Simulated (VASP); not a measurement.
# Zn3SiS (Pm-3m) in VASP: single point with PBE

Aim: the single point of Zn3SiS with PBE.

Everything below comes from runs of VASP 6.6.1. Logs are shortened: lines on timing, memory, paths and dates and some standing lists are left out, and cuts for length are marked.

## 1. The cell of the first run

It takes space group Pm-3m (No. 221, cubic). Conventional cell: a = 5.069 Å, b = 5.069 Å, c = 5.069 Å, α = 90.00°, β = 90.00°, γ = 90.00°. Within 4.7 Å of Si (site symmetry m-3m) lie 12 Zn at 3.58 Å and 8 S at 4.39 Å. S (site symmetry m-3m) has 6 Zn at 2.53 Å within 3.3 Å. Zn (site symmetry 4/mmm) has 2 S at 2.53 Å within 3.3 Å.

## 2. Single point, PBE

Contents of INCAR:

```
  PREC = Accurate
  ENCUT = 500
  EDIFF = 1E-6
  ISMEAR = 0
  SIGMA = 0.05
  LREAL = False
  LASPH = True
  NELM = 120
  ALGO = Normal
  ISIF = 2
  LWAVE = False
  LCHARG = False
  GGA = PE
  NBANDS = 31
  GGA_COMPAT = False
```

Contents of KPOINTS:

```
regular mesh
0
Gamma
  4 4 4
```

Contents of POSCAR:

```
Zn3SiS
1.0
    5.0687866323      0.0000000000      0.0000000000
    0.0000000000      5.0687866323      0.0000000000
    0.0000000000      0.0000000000      5.0687866323
Si S Zn
1 1 3
Direct
    0.0000000000      0.0000000000      0.0000000000
    0.5000000000      0.5000000000      0.5000000000
    0.5000000000      0.5000000000      0.0000000000
    0.5000000000      0.0000000000      0.5000000000
    0.0000000000      0.5000000000      0.5000000000
```

Potentials or basis: VASP PAW PBE potentials, release 64 (Si, S, Zn).

Run with:

```sh
$ cat potpaw_PBE.64/Si/POTCAR potpaw_PBE.64/S/POTCAR potpaw_PBE.64/Zn/POTCAR > POTCAR
$ mpirun -np 1 vasp_std > vasp.out
```

OUTCAR:

```text
PREC = Accurate
   ENCUT = 500
   EDIFF = 1E-6
   ISMEAR = 0
   LREAL = False
   LASPH = True
   NELM = 120
   ISIF = 2
   GGA = PE

 ion  position               nearest neighbor table
   1  0.000  0.000  0.000-
   2  0.500  0.500  0.500-   3 2.53   4 2.53   5 2.53   3 2.53   4 2.53   5 2.53
   3  0.500  0.500  0.000-   2 2.53   2 2.53
   4  0.500  0.000  0.500-   2 2.53   2 2.53
   5  0.000  0.500  0.500-   2 2.53   2 2.53

  LATTYP: Found a simple cubic cell.
 ALAT       =     5.0687866323

  Lattice vectors:

 A1 = (   5.0687866323,   0.0000000000,   0.0000000000)
 A2 = (   0.0000000000,   5.0687866323,   0.0000000000)
 A3 = (   0.0000000000,   0.0000000000,   5.0687866323)

Analysis of symmetry for initial positions (statically):
=====================================================================
 Subroutine PRICEL returns:
 Original cell was already a primitive cell.

 Routine SETGRP: Setting up the symmetry group for a
 simple cubic supercell.

 Subroutine GETGRP returns: Found 48 space group operations
 (whereof 48 operations were pure point group operations)
 out of a pool of 48 trial point group operations.

The static configuration has the point symmetry O_h .

Analysis of symmetry for dynamics (positions and initial velocities):
=====================================================================
 Subroutine PRICEL returns:
 Original cell was already a primitive cell.

 Routine SETGRP: Setting up the symmetry group for a
 simple cubic supercell.

 Subroutine GETGRP returns: Found 48 space group operations
 (whereof 48 operations were pure point group operations)
 out of a pool of 48 trial point group operations.

The dynamic configuration has the point symmetry O_h .

 Subroutine INISYM returns: Found 48 space group operations
 (whereof 48 operations are pure point group operations),
 and found     1 'primitive' translations

----------------------------------------------------------------------------------------

                                     Primitive cell

  volume of cell :     130.2303

  direct lattice vectors                    reciprocal lattice vectors
     5.068786632  0.000000000  0.000000000     0.197285874  0.000000000  0.000000000
     0.000000000  5.068786632  0.000000000     0.000000000  0.197285874  0.000000000
     0.000000000  0.000000000  5.068786632     0.000000000  0.000000000  0.197285874

  length of vectors
     5.068786632  5.068786632  5.068786632     0.197285874  0.197285874  0.197285874

  position of ions in fractional coordinates (direct lattice)
     0.000000000  0.000000000  0.000000000
     0.500000000  0.500000000  0.500000000
     0.500000000  0.500000000  0.000000000
     0.500000000  0.000000000  0.500000000
     0.000000000  0.500000000  0.500000000

  ion indices of the primitive-cell ions
   primitive index   ion index
                 1           1
                 2           2
                 3           3
                 4           4
                 5           5

----------------------------------------------------------------------------------------

 KPOINTS: regular mesh

Automatic generation of k-mesh.
 Grid dimensions read from file:
 generate k-points for:    4    4    4

 Generating k-lattice:

  Cartesian coordinates                     Fractional coordinates (reciprocal lattice)
     0.049321468  0.000000000  0.000000000     0.250000000  0.000000000  0.000000000
     0.000000000  0.049321468  0.000000000     0.000000000  0.250000000  0.000000000
     0.000000000  0.000000000  0.049321468     0.000000000  0.000000000  0.250000000

  Length of vectors
     0.049321468  0.049321468  0.049321468

  Shift w.r.t. Gamma in fractional coordinates (k-lattice)
     0.000000000  0.000000000  0.000000000

 Subroutine IBZKPT returns following result:
 ===========================================

 Found     10 irreducible k-points:

 Following reciprocal coordinates:
            Coordinates               Weight
  0.000000  0.000000  0.000000      1.000000
  0.250000  0.000000  0.000000      6.000000
  0.500000  0.000000  0.000000      3.000000
  0.250000  0.250000  0.000000     12.000000
  0.500000  0.250000  0.000000     12.000000
  0.500000  0.500000  0.000000      3.000000
  0.250000  0.250000  0.250000      8.000000
  0.500000  0.250000  0.250000     12.000000
  0.500000  0.500000  0.250000      6.000000
  0.500000  0.500000  0.500000      1.000000
   k-points           NKPTS =     10   k-points in BZ     NKDIM =     10   number of bands    NBANDS=     31
   number of dos      NEDOS =    301   number of ions     NIONS =      5
   total plane-waves  NPLWV =  64000
   dimension x,y,z NGX =    40 NGY =   40 NGZ =   40
   dimension x,y,z NGXF=    80 NGYF=   80 NGZF=   80
   ions per type =               1   1   3
   NGX,Y,Z   is equivalent  to a cutoff of  13.12, 13.12, 13.12 a.u.
   NGXF,Y,Z  is equivalent  to a cutoff of  26.24, 26.24, 26.24 a.u.
 SYSTEM =  unknown system
   PREC   = accura    normal or accurate (medium, high low for compatibility)
   ISTART =      0    job   : 0-new  1-cont  2-samecut
   ICHARG =      2    charge: 1-file 2-atom 10-const
   ISPIN  =      1    spin polarized calculation?
   LNONCOLLINEAR =      F non collinear calculations
   LSORBIT =      F    spin-orbit coupling
   LASPH  =      T    aspherical Exc in radial PAW
   ENCUT  =  500.0 eV  36.75 Ry    6.06 a.u.   9.24  9.24  9.24*2*pi/ulx,y,z
   NELM   =    120;   NELMIN=  2; NELMDL= -5     # of ELM steps
   EDIFF  = 0.1E-05   stopping-criterion for ELM
   LREAL  =      F    real-space projection
   EDIFFG = 0.1E-04   stopping-criterion for IOM
   NSW    =      0    number of steps for IOM
   IBRION =     -1    ionic relax: 0-MD 1-quasi-New 2-CG
   NFREE  =      0    steps in history (QN), initial steepest desc. (CG)
   ISIF   =      2    stress and relaxation
   ISYM   =      2    0-nonsym 1-usesym 2-fastsym
   POTIM  = 0.5000    time-step for ionic-motion
   TEBEG  =    0.0;   TEEND  =   0.0 temperature during run
   PSTRESS=    0.0 pullay stress
   NELECT =      46.0000    total number of electrons
   NUPDOWN=      -1.0000    fix difference up-down
   EMIN   =  10.00;   EMAX   =-10.00  energy-range for DOS
   EFERMI =   0.00;   METHOD = LEGACY
   ISMEAR =     0;   SIGMA  =   0.05  broadening in eV -4-tet -1-fermi 0-gaus
   EFERMI_NEDOS =   21; number of points for ismear=-14 and -15
   IALGO  =     38    algorithm
   IMIX   =      4    mixing-type and parameters
     AMIX     =   0.40;   BMIX     =  1.00
     AMIX_MAG =   1.60;   BMIX_MAG =  1.00
  volume/ion in A,a.u.               =      26.05       175.77
  Fermi-wavevector in a.u.,A,eV,Ry     =   1.157240  2.186866 18.220982  1.339204
  Thomas-Fermi vector in A             =   2.293853
   LORBIT       =      0    0 simple, 1 ext, 2 COOP (PROOUT), +10 PAW based schemes
   GGA     = PE    functional components
   LHFCALC =     F    Hartree Fock is set to
   AEXX    =    0.0000 exact exchange contribution
   IVDW    =     0    specifies the selected vdW correction
   LEPSILON=     F    determine dielectric tensor
   LRPA    =     F    only Hartree local field effects (RPA)
 non-spin polarized calculation
 Gauss-broadening in eV      SIGMA  =   0.05
  energy-cutoff  :      500.00
  volume of cell :      130.23
 maximum number of plane-waves:      3362
 NGX is ok and might be reduce to    40
   NGX = 19   NGY = 19   NGZ = 19

 number of electron      46.0000035 magnetization

 Free energy of the ion-electron system (eV)
  ---------------------------------------------------
  ext. energy  EPLUGINS =         0.00000000
  ---------------------------------------------------
  free energy    TOTEN  =        -9.01993360 eV

  energy without entropy =       -9.01478621  energy(sigma->0) =       -9.01735990

 E-fermi :   1.5319     XC(G=0):  -8.8253

 val. band max:        1.5262980487   @ k =   0.5000   0.0000   0.0000
 cond. band min:       1.5941285982   @ k =   0.2500   0.0000   0.0000
 fundamental gap:      0.0678305495
 Fermi energy:         1.5319077737

 k-point     1 :       0.0000    0.0000    0.0000
  band No.  band energies     occupation
      1     -12.3109      2.00000
      2      -5.8266      2.00000
      3      -5.5017      2.00000
      4      -5.5017      2.00000
      5      -5.5017      2.00000
      6      -5.4158      2.00000
[... 23 lines left out ...]
     30       7.7263      0.00000
     31       7.7269      0.00000

 k-point     2 :       0.2500    0.0000    0.0000
  band No.  band energies     occupation
      1     -12.2488      2.00000
      2      -5.6980      2.00000
      3      -5.5855      2.00000
      4      -5.4950      2.00000
      5      -5.4846      2.00000
      6      -5.4846      2.00000
[... 23 lines left out ...]
     30       6.8834      0.00000
     31       6.8910      0.00000

 k-point     3 :       0.5000    0.0000    0.0000
  band No.  band energies     occupation
      1     -12.1836      2.00000
      2      -5.9066      2.00000
      3      -5.4876      2.00000
      4      -5.4531      2.00000
      5      -5.4385      2.00000
      6      -5.4385      2.00000
[... 23 lines left out ...]
     30       6.0707      0.00000
     31       6.0707      0.00000

 k-point     4 :       0.2500    0.2500    0.0000
  band No.  band energies     occupation
      1     -12.1870      2.00000
      2      -5.6604      2.00000
      3      -5.6317      2.00000
      4      -5.5743      2.00000
      5      -5.5131      2.00000
      6      -5.4509      2.00000
[... 159 lines left out ...]
     30       6.5796      0.00000
     31       6.6429      0.00000

 k-point     9 :       0.5000    0.5000    0.2500
  band No.  band energies     occupation
      1     -11.9944      2.00000
      2      -5.9854      2.00000
      3      -5.9854      2.00000
      4      -5.7598      2.00000
      5      -5.6154      2.00000
      6      -5.3972      2.00000
[... 23 lines left out ...]
     30       6.3615      0.00000
     31       6.7409      0.00000

 k-point    10 :       0.5000    0.5000    0.5000
  band No.  band energies     occupation
      1     -11.9284      2.00000
      2      -6.0226      2.00000
      3      -6.0226      2.00000
      4      -6.0226      2.00000
      5      -5.6739      2.00000
      6      -5.3996      2.00000
[... 23 lines left out ...]
     30       6.1680      0.00000
     31       6.7963      0.00000

------------------------ aborting loop because EDIFF is reached ----------------------------------------

  FORCE on cell =-STRESS in cart. coord.  units (eV):
  Direction    XX          YY          ZZ          XY          YZ          ZX
  --------------------------------------------------------------------------------------
  -------------------------------------------------------------------------------------
  Total       -4.7375329     -4.7375329     -4.7375329      0.0000000      0.0000000      0.0000000
  in kB      -58.2841929    -58.2841929    -58.2841929      0.0000000      0.0000000      0.0000000
  external PRESSURE =     -58.2841929 kB  Pullay stress =       0.0000000 kB

 VOLUME and BASIS-vectors are now :
 -----------------------------------------------------------------------------
  energy-cutoff  :      500.00
  volume of cell :      130.23
      direct lattice vectors                 reciprocal lattice vectors
     5.068786632  0.000000000  0.000000000     0.197285874  0.000000000  0.000000000
     0.000000000  5.068786632  0.000000000     0.000000000  0.197285874  0.000000000
     0.000000000  0.000000000  5.068786632     0.000000000  0.000000000  0.197285874

 POSITION                                       TOTAL-FORCE (eV/Angst)
 -----------------------------------------------------------------------------------
      0.00000      0.00000      0.00000         0.000000      0.000000      0.000000
      2.53439      2.53439      2.53439         0.000000      0.000000      0.000000
      2.53439      2.53439      0.00000         0.000000      0.000000      0.000000
      2.53439      0.00000      2.53439         0.000000      0.000000      0.000000
      0.00000      2.53439      2.53439         0.000000      0.000000      0.000000
 -----------------------------------------------------------------------------------
    total drift:                               -0.000000     -0.000000     -0.000000

  FREE ENERGIE OF THE ION-ELECTRON SYSTEM (eV)
  ---------------------------------------------------
  free  energy   TOTEN  =        -9.0199335968 eV

  energy  without entropy=       -9.0147862068  energy(sigma->0) =       -9.01735990
```

Run time: 25 s. Hardware: 1 thread of Intel Xeon 8481C, shared host; peak memory 0.25 GiB.

Results:

```yaml
Free_energy: -9.0199 eV
Pressure: -5.8 GPa
Band_gap_on_the_k_mesh: zero (bands 23 and 24 overlap by 0.10 eV)
```

Caveat: the cell stands under tension; semilocal functionals underestimate gaps, and a narrow one can read as zero.

The gap in the log of VASP goes by the Fermi energy; the results here count the filled bands.